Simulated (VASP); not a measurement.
NdPt3, 4 atoms in the cell. Symmetry: Pm-3m, No. 221, cubic system. Conventional cell: a = 4.059 Å, b = 4.059 Å, c = 4.059 Å, α = 90.00°, β = 90.00°, γ = 90.00°. Around Nd (site symmetry m-3m) lie 12 Pt at 2.87 Å. Pt (site symmetry 4/mmm) has 4 Nd at 2.87 Å and 8 Pt at 2.87 Å as nearest neighbours. The cell comes from a database or a generator and needn't be the stable form of this composition.

```yaml
Program: VASP 6.6.1
Task: single point
Functional: PBE
Potentials_or_basis: VASP PAW PBE potentials, release 64 (Nd, Pt)
Cutoff: 520 eV
k_mesh: 8 × 8 × 8
Occupations: gaussian, width 0.05 eV
Spin: collinear spin, typed start
Starting_moments: "[3.0, 0.0, 0.0, 0.0] μB"
Hubbard_terms: Nd f U = 6.0 eV
Dipole_correction: no
Further_INCAR_settings: ALGO = Normal; EDIFF = 1e-07; NBANDS = 34
```

Potentials or basis: VASP PAW PBE potentials, release 64 (Nd, Pt).

Launch:

```bash
$ cat potpaw_PBE.64/Nd/POTCAR potpaw_PBE.64/Pt/POTCAR > POTCAR
$ mpirun -np 1 vasp_std > vasp.out
```

Hardware: 1 thread of AMD EPYC 9R14 (Zen 4), on a shared host.

Problem. Estimate the wall time of this run.

Solution. Run time: 4.5 min on 1 thread of AMD EPYC 9R14 (Zen 4), with other jobs on the host, peak memory 0.26 GiB. Counts: scf iterations 41, k points 35.
